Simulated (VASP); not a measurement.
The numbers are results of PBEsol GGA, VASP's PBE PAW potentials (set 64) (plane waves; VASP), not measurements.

Input for VASP

### INCAR
```
SYSTEM = ZrB2
PREC = Accurate; ENCUT = 520; LREAL = .FALSE.
LASPH = .TRUE.
EDIFF = 1E-7; NELM = 100; ALGO = Normal
LMAXMIX = 4
ISMEAR = 1; SIGMA = 0.1
GGA = PS
IBRION = 2; NSW = 30; ISIF = 4
EDIFFG = -0.01
LWAVE = .FALSE.; LCHARG = .FALSE.
```

### POSCAR
```
ZrB2
1
    1.5614353017    -2.7044857337     0.0000000000
    1.5614353017     2.7044857337     0.0000000000
    0.0000000000     0.0000000000     3.4764957446
Zr B
1 2
Direct
  0.0000000000   0.0000000000   0.0000000000
  0.3333330000   0.6666670000   0.5000000000
  0.6666670000   0.3333330000   0.5000000000
```

### KPOINTS
```
Automatic mesh
0
G
 11 11 9
```

POTCAR, in this order: Zr_sv B (PBE.64 set). Program: vasp_std.

What VASP printed:

### OUTCAR
```
 ion  position               nearest neighbor table
   1  0.000  0.000  0.000-   2 2.50   3 2.50   2 2.50   3 2.50   3 2.50   3 2.50   2 2.50   2 2.50
                             3 2.50   3 2.50   2 2.50   2 2.50
   2  0.333  0.667  0.500-   3 1.80   3 1.80   3 1.80   1 2.50   1 2.50   1 2.50   1 2.50   1 2.50
                             1 2.50
   3  0.667  0.333  0.500-   2 1.80   2 1.80   2 1.80   1 2.50   1 2.50   1 2.50   1 2.50   1 2.50
                             1 2.50
  LATTYP: Found a hexagonal cell.
 ALAT       =     3.1228710004
 C/A-ratio  =     1.1132370643
 Subroutine PRICEL returns:
 Original cell was already a primitive cell.
 Subroutine GETGRP returns: Found 24 space group operations
The static configuration has the point symmetry D_6h.
The dynamic configuration has the point symmetry D_6h.
 Subroutine INISYM returns: Found 24 space group operations
 Subroutine IBZKPT returns following result:
 Found     80 irreducible k-points:

 Following reciprocal coordinates:
            Coordinates               Weight
  0.000000  0.000000  0.000000      1.000000
  0.090909  0.000000  0.000000      6.000000
  0.181818  0.000000  0.000000      6.000000
  0.272727  0.000000  0.000000      6.000000
...
```

File OSZICAR:
```
       N       E                     dE             d eps       ncg     rms          rms(c)
DAV:   1     0.110089995356E+03    0.11009E+03   -0.99517E+03  2080   0.139E+03
DAV:   2    -0.234914916146E+02   -0.13358E+03   -0.12893E+03  2418   0.338E+02
DAV:   3    -0.288681848548E+02   -0.53767E+01   -0.53393E+01  3327   0.602E+01
DAV:   4    -0.289984594187E+02   -0.13027E+00   -0.13022E+00  2648   0.868E+00
DAV:   5    -0.290029581180E+02   -0.44987E-02   -0.44986E-02  3163   0.114E+00    0.246E+01
DAV:   6    -0.264350589651E+02    0.25679E+01   -0.71579E+00  2518   0.198E+01    0.104E+01
DAV:   7    -0.263868605953E+02    0.48198E-01   -0.93835E-01  3157   0.648E+00    0.345E+00
DAV:   8    -0.263862452321E+02    0.61536E-03   -0.12113E-01  2481   0.328E+00    0.836E-01
DAV:   9    -0.263826259945E+02    0.36192E-02   -0.20405E-02  2572   0.122E+00    0.151E-01
DAV:  10    -0.263825482961E+02    0.77698E-04   -0.96062E-04  2630   0.295E-01    0.443E-02
DAV:  11    -0.263825555222E+02   -0.72260E-05   -0.30803E-05  2833   0.619E-02    0.156E-02
DAV:  12    -0.263825546593E+02    0.86288E-06   -0.24898E-06  2750   0.168E-02    0.380E-03
DAV:  13    -0.263825546372E+02    0.22069E-07   -0.61502E-07  2685   0.692E-03
   1 F= -.26382555E+02 E0= -.26382560E+02  d E =-.263826E+02
       N       E                     dE             d eps       ncg     rms          rms(c)
DAV:   1    -0.263832090697E+02   -0.65441E-03   -0.34231E-02  2225   0.187E+00    0.132E-01
DAV:   2    -0.263828748929E+02    0.33418E-03   -0.76289E-04  2360   0.240E-01    0.732E-02
DAV:   3    -0.263827411639E+02    0.13373E-03   -0.35490E-04  2395   0.171E-01    0.157E-02
DAV:   4    -0.263827407755E+02    0.38838E-06   -0.74040E-06  2331   0.249E-02    0.650E-03
DAV:   5    -0.263827407591E+02    0.16425E-07   -0.28654E-07  2471   0.538E-03
   2 F= -.26382741E+02 E0= -.26382737E+02  d E =-.186122E-03
```

File OUTCAR:
```
------------------------ aborting loop because EDIFF is reached ----------------------------------------
  FORCE on cell =-STRESS in cart. coord.  units (eV):
  Direction    XX          YY          ZZ          XY          YZ          ZX
  --------------------------------------------------------------------------------------
  Total        1.4635128      1.4635133      1.4904760      0.0000000      0.0000000      0.0000000
  in kB       79.8595240     79.8595524     81.3308239      0.0000000      0.0000000      0.0000000
  external PRESSURE =      80.3499668 kB  Pullay stress =       0.0000000 kB
  volume of cell :       29.36
      direct lattice vectors                 reciprocal lattice vectors
     1.563110407 -2.707387124  0.000000000     0.319875038 -0.184679906 -0.000000000
     1.563110407  2.707387124 -0.000000000     0.319875038  0.184679906  0.000000000
     0.000000000 -0.000000000  3.469048544    -0.000000000  0.000000000  0.288263478
 POSITION                                       TOTAL-FORCE (eV/Angst)
 -----------------------------------------------------------------------------------
      3.12622     -0.00000      3.46905         0.000000     -0.000000     -0.000000
      1.56311      0.90246      1.73452         0.000000     -0.000000     -0.000000
      1.56311     -0.90246      1.73452        -0.000000      0.000000      0.000000
 -----------------------------------------------------------------------------------
    total drift:                                0.000000      0.000000     -0.000000
  FREE ENERGIE OF THE ION-ELECTRON SYSTEM (eV)
  ---------------------------------------------------
  free  energy   TOTEN  =       -26.3827407591 eV

  energy  without entropy=      -26.3827295175  energy(sigma->0) =      -26.38273701

 reached required accuracy - stopping structural energy minimisation
```
(Selected blocks of OUTCAR.)

### CONTCAR
```
ZrB2
   1.00000000000000
     1.5631104067547872   -2.7073871240496112    0.0000000000000000
     1.5631104067547872    2.7073871240496112   -0.0000000000000000
     0.0000000000000000   -0.0000000000000000    3.4690485444193557
  Zr              B
     1     2
Direct
     1.0000000000000000    1.0000000000000000    1.0000000000000000
     0.3333330000000032    0.6666669999999968    0.5000000000000000
     0.6666669999999968    0.3333330000000032    0.5000000000000000
```

File OUTCAR:
```
 val. band max:       10.7656828719   @ k =   0.0000   0.0000   0.2222

 cond. band min:      10.9026381511   @ k =   0.2727   0.1818   0.0000


 Fermi energy:        10.8783828608

 k-point     1 :       0.0000    0.0000    0.0000
  band No.  band energies     occupation
      1     -37.4091      2.00000
      2     -15.6614      2.00000
      3     -15.0322      2.00000
      4     -15.0322      2.00000
      5      -1.9571      2.00000
      6       8.1986      2.00000
      7       8.1986      2.00000
      8       8.2272      2.00000
      9       8.6876      2.00000
     10      14.5468      0.00000
     11      14.5469      0.00000
     12      15.4142      0.00000
     13      15.4142      0.00000

 k-point     2 :       0.0909    0.0000    0.0000
  band No.  band energies     occupation
      1     -37.3980      2.00000
      2     -15.6452      2.00000
      3     -15.1268      2.00000
      4     -15.0526      2.00000
      5      -1.7835      2.00000
      6       7.7253      2.00000
      7       8.2124      2.00000
      8       8.3914      2.00000
      9       8.4801      2.00000
     10      14.4038      0.00000
     11      14.4356      0.00000
     12      14.7782      0.00000
     13      14.8277      0.00000

 k-point     3 :       0.1818    0.0000    0.0000
  band No.  band energies     occupation
      1     -37.3683      2.00000
      2     -15.6015      2.00000
      3     -15.3732      2.00000
      4     -15.1066      2.00000
      5      -1.2898      2.00000
      6       6.6379      2.00000
      7       8.0099      2.00000
      8       8.2045      2.00000
      9       8.7303      2.00000
     10      13.3886      0.00000
     11      14.1562      0.00000
     12      14.4408      0.00000
     13      15.1358      0.00000

 k-point     4 :       0.2727    0.0000    0.0000
  band No.  band energies     occupation
      1     -37.3289      2.00000
      2     -15.6815      2.00000
      3     -15.5436      2.00000
...
```

The compound is ZrB2 in the AlB2 type structure. It is a metal: the apparent gap between the printed band edges comes from the k-mesh, which misses the points where the bands cross the Fermi level. This cell is one point of a volume scan, at 0.97 of the reference volume. Symmetry was kept, so distortions that lower it aren't found.
